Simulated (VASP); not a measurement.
## Ba: surface energy and work function by face

Which face of Ba is cheapest, and which holds its electrons hardest?

Calculated with VASP 6.6.1; PBE; plane waves and PAW (Ba_sv).

## 1. The starting structure

It takes space group Im-3m (No. 229, cubic). Conventional cell: a = 5.020 Å, b = 5.020 Å, c = 5.020 Å, α = 90.00°, β = 90.00°, γ = 90.00°. Nearest to Ba lie 8 Ba at 4.35 Å.

As a file:

```
Ba
1.0
    -2.51000    2.51000    2.51000
     2.51000   -2.51000    2.51000
     2.51000    2.51000   -2.51000
Ba
1
Cartesian
  0.0000 0.0000 0.0000
```

## 2. The bulk reference, job relaxation, k-mesh 11×11×11

The bulk crystal is relaxed first, so that the slabs are cut at this functional's lattice.

The input, INCAR:

```
SYSTEM = Ba
PREC = Accurate
ENCUT = 420
EDIFF = 1E-06
NELM = 120
ISMEAR = 1
SIGMA = 0.15
LREAL = .FALSE.
ALGO = Normal
GGA = PE
NBANDS = 11
LORBIT = 11
LWAVE = .FALSE.
LCHARG = .FALSE.
KPAR = 4
LASPH = .TRUE.
IBRION = 2
NSW = 30
ISIF = 3
EDIFFG = -0.01
POTIM = 0.4
```

The input, POSCAR:

```
Ba
1.0
   -2.5100000000      2.5100000000      2.5100000000
    2.5100000000     -2.5100000000      2.5100000000
    2.5100000000      2.5100000000     -2.5100000000
Ba
1
Direct
    0.0000000000      0.0000000000      0.0000000000
```

The input, KPOINTS:

```
Automatic mesh
0
Gamma
11 11 11
0 0 0
```

Potentials, in the order of the species: Ba_sv (PBE family, release 64).

Started as:

```sh
mpirun -np 4 vasp_std
```

Output:

```text
[banner, memory and clock lines left out]
running    4 mpi-ranks, on    1 nodes
 distrk:  each k-point on    1 cores,    4 groups
 distr:  one band on    1 cores,    1 groups

 POSCAR found type information on POSCAR Ba
 POSCAR found :  1 types and       1 ions
 LDA part: xc-table for (Slater+PW92), standard interpolation
 POSCAR, INCAR and KPOINTS ok, starting setup
 FFT: planning ... GRIDC
 FFT: planning ... GRID_SOFT
 FFT: planning ... GRID
 WAVECAR not read
 entering main loop
       N       E                     dE             d eps       ncg     rms          rms(c)
DAV:   1     0.483689524611E+02    0.48369E+02   -0.38089E+03  1232   0.631E+02
DAV:   2     0.283917891873E+00   -0.48085E+02   -0.46871E+02  1502   0.129E+02
DAV:   3    -0.184723896901E+01   -0.21312E+01   -0.21184E+01  1560   0.275E+01
DAV:   4    -0.190620029869E+01   -0.58961E-01   -0.58881E-01  1592   0.439E+00
DAV:   5    -0.190841936207E+01   -0.22191E-02   -0.22190E-02  1640   0.667E-01    0.162E+00
DAV:   6    -0.190814890819E+01    0.27045E-03   -0.33160E-03  1528   0.521E-01    0.960E-01
DAV:   7    -0.190859746046E+01   -0.44855E-03   -0.61587E-03  1409   0.790E-01    0.413E-02
DAV:   8    -0.190877651378E+01   -0.17905E-03   -0.33917E-04  1916   0.101E-01    0.311E-02
DAV:   9    -0.190878624407E+01   -0.97303E-05   -0.65904E-06  1518   0.224E-02    0.628E-03
DAV:  10    -0.190878778919E+01   -0.15451E-05   -0.42582E-06  1484   0.128E-02    0.178E-03
DAV:  11    -0.190878779318E+01   -0.39847E-08   -0.54334E-07   826   0.638E-03
   1 F= -.19087878E+01 E0= -.19097408E+01  d E =-.190879E+01
 curvature:   0.00 expect dE= 0.000E+00 dE for cont linesearch  0.000E+00
 trial: gam= 0.00000 g(F)=  0.661E-63 g(S)=  0.290E-04 ort = 0.000E+00 (trialstep = 0.100E+01)
 search vector abs. value=  0.290E-04
 bond charge predicted
       N       E                     dE             d eps       ncg     rms          rms(c)
DAV:   1    -0.190899837865E+01   -0.21059E-03   -0.55201E-03  1397   0.513E-01    0.597E-02
DAV:   2    -0.190885854647E+01    0.13983E-03   -0.30371E-04  1379   0.139E-01    0.294E-02
DAV:   3    -0.190881226926E+01    0.46277E-04   -0.26065E-04  1711   0.954E-02    0.967E-03
DAV:   4    -0.190881209811E+01    0.17115E-06   -0.40507E-06  1341   0.150E-02
   2 F= -.19088121E+01 E0= -.19097572E+01  d E =-.243049E-04
 trial-energy change:   -0.000024  1 .order   -0.000022   -0.000029   -0.000016
 step:   2.1550(harm=  2.1550)  dis= 0.00000  next Energy=    -1.908819 (dE=-0.312E-04)
 reached required accuracy - stopping structural energy minimisation
```

Wall time 6.6 s (4 MPI ranks of AMD EPYC 9R45, shared host); peak memory 0.62 GiB.

Lines that name or quote the potential files are left out of all logs, and their timing lines are given in words.

OUTCAR, selected parts (step 2):

```text
ion  position               nearest neighbor table
   1  0.000  0.000  0.000-

  LATTYP: Found a body centered cubic cell.
 ALAT       =     5.0200000000

 Subroutine GETGRP returns: Found 48 space group operations
 (whereof 48 operations were pure point group operations)

The static configuration has the point symmetry O_h .

 Found     56 irreducible k-points:

   k-points           NKPTS =     56   k-points in BZ     NKDIM =     56   number of bands    NBANDS=     11

   dimension x,y,z NGX =    30 NGY =   30 NGZ =   30
   dimension x,y,z NGXF=    60 NGYF=   60 NGZF=   60

   ENCUT  =  420.0 eV  30.87 Ry    5.56 a.u.   7.26  7.26  7.26*2*pi/ulx,y,z

   NELECT =      10.0000    total number of electrons

 k-points in reciprocal lattice and weights: Automatic mesh
   0.00000000  0.00000000  0.00000000       0.001
   0.09090909  0.00000000  0.00000000       0.009
   0.18181818  0.00000000  0.00000000       0.009
   0.27272727  0.00000000  0.00000000       0.009
   0.36363636  0.00000000  0.00000000       0.009
   0.45454545  0.00000000  0.00000000       0.009
   0.09090909  0.09090909  0.00000000       0.018
   0.18181818  0.09090909  0.00000000       0.036
   0.27272727  0.09090909 -0.00000000       0.036
[...]
-0.45454545 -0.45454545  0.36363636       0.006
  -0.45454545  0.45454545  0.45454545       0.005

 average (electrostatic) potential at core
       1 -39.4589

 E-fermi :   1.6039

 k-point     1 :       0.0000    0.0000    0.0000
  band No.  band energies     occupation
      1     -27.2687      2.00000
      2     -12.2205      2.00000
      3     -12.2205      2.00000
      4     -12.2205      2.00000
      5      -1.1217      2.00000
      6       3.4503     -0.00000
      7       3.4503     -0.00000
      8       3.4503     -0.00000
      9       4.8443      0.00000
     10       4.8443      0.00000
    ...

 k-point     2 :       0.0909    0.0000    0.0000
  band No.  band energies     occupation
      1     -27.2654      2.00000
      2     -12.2589      2.00000
      3     -12.2323      2.00000
      4     -12.2207      2.00000
      5      -0.9683      2.00000
      6       3.3252     -0.00000
      7       3.3804     -0.00000
      8       3.6068     -0.00000
      9       4.6500      0.00000
     10       4.8349      0.00000
    ...

 k-point     3 :       0.1818    0.0000    0.0000
  band No.  band energies     occupation
      1     -27.2564      2.00000
      2     -12.3595      2.00000
      3     -12.2638      2.00000
      4     -12.2213      2.00000
      5      -0.5443      2.00000
      6       3.0333     -0.00000
      7       3.0804     -0.00000
      8       4.0667     -0.00000
      9       4.5126     -0.00000
     10       4.8442      0.00000
    ...

  Total        0.0084809      0.0084809      0.0084809      0.0000000      0.0000000     -0.0000000
  in kB        0.2144256      0.2144256      0.2144256      0.0000000      0.0000000     -0.0000000
  external PRESSURE =       0.2144256 kB  Pullay stress =       0.0000000 kB

  energy-cutoff  :      420.00
  volume of cell :       63.37
      direct lattice vectors                 reciprocal lattice vectors
    -2.511532883  2.511532883  2.511532883     0.000000000  0.199081606  0.199081606
     2.511532883 -2.511532883  2.511532883     0.199081606  0.000000000  0.199081606
     2.511532883  2.511532883 -2.511532883     0.199081606  0.199081606  0.000000000

 POSITION                                       TOTAL-FORCE (eV/Angst)
 -----------------------------------------------------------------------------------
      2.51153     -2.51153      2.51153        -0.000000      0.000000     -0.000000
 -----------------------------------------------------------------------------------
    total drift:                                0.000000     -0.000000      0.000000

  FREE ENERGIE OF THE ION-ELECTRON SYSTEM (eV)
  ---------------------------------------------------
  free  energy   TOTEN  =        -1.9088120981 eV

  energy  without entropy=       -1.9116473049  energy(sigma->0) =       -1.90975717

 reached required accuracy - stopping structural energy minimisation

 total charge
# of ion       s       p       d       tot
------------------------------------------
    1        2.069   5.551   0.272   7.891

[... 3 further parts left out ...]
```

CONTCAR:

```
Ba
   1.00000000000000
    -2.5115328832828157    2.5115328832828157    2.5115328832828157
     2.5115328832828157   -2.5115328832828157    2.5115328832828157
     2.5115328832828157    2.5115328832828157   -2.5115328832828157
  Ba
     1
Direct
     0.0000000000000000    1.0000000000000000    0.0000000000000000
```

The k-mesh is coarse for a metal. Harder data sets than Ba_sv exist (the GW ones), and pressures, volumes and forces can shift noticeably with them. The run keeps the 48 symmetry operations of its start, so it cannot find a distortion of lower symmetry.

Little changed from the start: no atom moved by 0.005 Å and no cell edge by 0.1 %.

Numbers from this step:

```
electronic cycles       : 15
electrons               : 10
free energy (TOTEN)     : -1.909 eV
energy at zero smearing : -1.910 eV
Fermi energy            : 1.604 eV
metallic                : yes
```

The run ended after 2 ionic steps, 0.000 eV below its first step, once forces and stress met EDIFFG = -0.01.

Energy at zero smearing: -1.90976 eV.

## 3. The bulk reference, job self-consistent run, k-mesh 13×13×13

The input, INCAR:

```
SYSTEM = Ba
PREC = Normal
ENCUT = 320
EDIFF = 1E-06
NELM = 120
ISMEAR = 1
SIGMA = 0.15
LREAL = .FALSE.
ALGO = Fast
GGA = PE
NBANDS = 11
LORBIT = 11
LWAVE = .FALSE.
LCHARG = .FALSE.
KPAR = 4
LASPH = .TRUE.
```

The input, POSCAR:

```
Ba
1.0
   -2.5115328833      2.5115328833      2.5115328833
    2.5115328833     -2.5115328833      2.5115328833
    2.5115328833      2.5115328833     -2.5115328833
Ba
1
Direct
    0.0000000000      0.0000000000      0.0000000000
```

The input, KPOINTS:

```
Automatic mesh
0
Gamma
13 13 13
0 0 0
```

Started as:

```sh
mpirun -np 4 vasp_std
```

Output:

```text
[... set-up lines as in an earlier step ...]
 entering main loop
       N       E                     dE             d eps       ncg     rms          rms(c)
DAV:   1     0.421336806582E+02    0.42134E+02   -0.33041E+03  1867   0.507E+02
DAV:   2    -0.876672087592E-01   -0.42221E+02   -0.41330E+02  2221   0.118E+02
DAV:   3    -0.185604874166E+01   -0.17684E+01   -0.17588E+01  2354   0.244E+01
DAV:   4    -0.190567120658E+01   -0.49622E-01   -0.49538E-01  2377   0.402E+00
DAV:   5    -0.190732696523E+01   -0.16558E-02   -0.16555E-02  2465   0.576E-01    0.162E+00
RMM:   6    -0.190715970642E+01    0.16726E-03   -0.26091E-03  1951   0.494E-01    0.975E-01
RMM:   7    -0.190770148360E+01   -0.54178E-03   -0.63634E-03  2076   0.799E-01    0.407E-02
RMM:   8    -0.190795600686E+01   -0.25452E-03   -0.11319E-03  2519   0.174E-01    0.228E-02
RMM:   9    -0.190798001255E+01   -0.24006E-04   -0.15453E-04  2664   0.490E-02    0.131E-02
RMM:  10    -0.190798572100E+01   -0.57084E-05   -0.29376E-05  2629   0.332E-02    0.372E-03
WARNING in EDDRMM: call to ZHEGV failed, returncode =   6  3      9
RMM:  11    -0.190798636653E+01   -0.64553E-06   -0.64876E-06  2377   0.105E-02
   1 F= -.19079864E+01 E0= -.19079290E+01  d E =-.172120E-03
```

The job ended after 3 s (4 MPI ranks; peak memory 0.46 GiB; 9.1 s of CPU time).

Parts of OUTCAR (step 3):

```text
  LATTYP: Found a body centered cubic cell.
 ALAT       =     5.0230657666

The static configuration has the point symmetry O_h .

 Found     84 irreducible k-points:

   k-points           NKPTS =     84   k-points in BZ     NKDIM =     84   number of bands    NBANDS=     11

   dimension x,y,z NGX =    20 NGY =   20 NGZ =   20
   dimension x,y,z NGXF=    40 NGYF=   40 NGZF=   40

   ENCUT  =  320.0 eV  23.52 Ry    4.85 a.u.   6.34  6.34  6.34*2*pi/ulx,y,z

   NELECT =      10.0000    total number of electrons

 E-fermi :   1.6127

 k-point     1 :       0.0000    0.0000    0.0000
  band No.  band energies     occupation
      1     -27.2684      2.00000
      2     -12.2205      2.00000
      3     -12.2205      2.00000
      4     -12.2205      2.00000
      5      -1.1213      2.00000
      6       3.4508     -0.00000
      7       3.4508     -0.00000
      8       3.4508     -0.00000
      9       4.8443      0.00000
     10       4.8443      0.00000
    ...

 k-point     2 :       0.0769    0.0000    0.0000
  band No.  band energies     occupation
      1     -27.2660      2.00000
      2     -12.2483      2.00000
      3     -12.2290      2.00000
      4     -12.2207      2.00000
      5      -1.0109      2.00000
      6       3.3594     -0.00000
      7       3.4036     -0.00000
      8       3.5629     -0.00000
      9       4.6928      0.00000
     10       4.8367      0.00000
    ...

  Total        0.0121126      0.0121126      0.0121126     -0.0000000      0.0000000     -0.0000000
  in kB        0.3062463      0.3062463      0.3062463     -0.0000000      0.0000000     -0.0000000
  external PRESSURE =       0.3062463 kB  Pullay stress =       0.0000000 kB

  energy-cutoff  :      320.00
  volume of cell :       63.37
      direct lattice vectors                 reciprocal lattice vectors
    -2.511532883  2.511532883  2.511532883     0.000000000  0.199081606  0.199081606
     2.511532883 -2.511532883  2.511532883     0.199081606  0.000000000  0.199081606
     2.511532883  2.511532883 -2.511532883     0.199081606  0.199081606  0.000000000

 POSITION                                       TOTAL-FORCE (eV/Angst)
 -----------------------------------------------------------------------------------
      0.00000      0.00000      0.00000        -0.000000      0.000000      0.000000
 -----------------------------------------------------------------------------------
    total drift:                                0.000000     -0.000000      0.000000

  FREE ENERGIE OF THE ION-ELECTRON SYSTEM (eV)
  ---------------------------------------------------
  free  energy   TOTEN  =        -1.9079863665 eV

  energy  without entropy=       -1.9078142463  energy(sigma->0) =       -1.90792899

 total charge
# of ion       s       p       d       tot
------------------------------------------
    1        2.068   5.550   0.272   7.891

[... 2 parts as in an earlier step ...]

[... 6 further parts left out ...]
```

This step gave:

* electronic cycles: 11
* free energy (TOTEN): -1.908 eV
* energy at zero smearing: -1.908 eV
* Fermi energy: 1.613 eV

Energy at zero smearing: -1.90793 eV.

The run ends at a pressure of 0.03 GPa.

(Continued in part 2 of 6.)

[Lines on the potential files, build, host, timing and source positions are cut from VASP's logs without a mark.]

[Logs are printed without paths, hosts, clocks, repeated set-up lines and the standing remarks that a program may print on its own settings, such as how far it seeks lower states.]

[Hosts, paths, dates, database ids (printed as entryN), source tags and the programs' standing remarks are cut or masked in the printed files.]

[Runs that stopped without an error message from VASP are left out.]

[In band tables of VASP the shares of atoms and orbitals are scaled to a sum of 1 inside the atoms' spheres.]
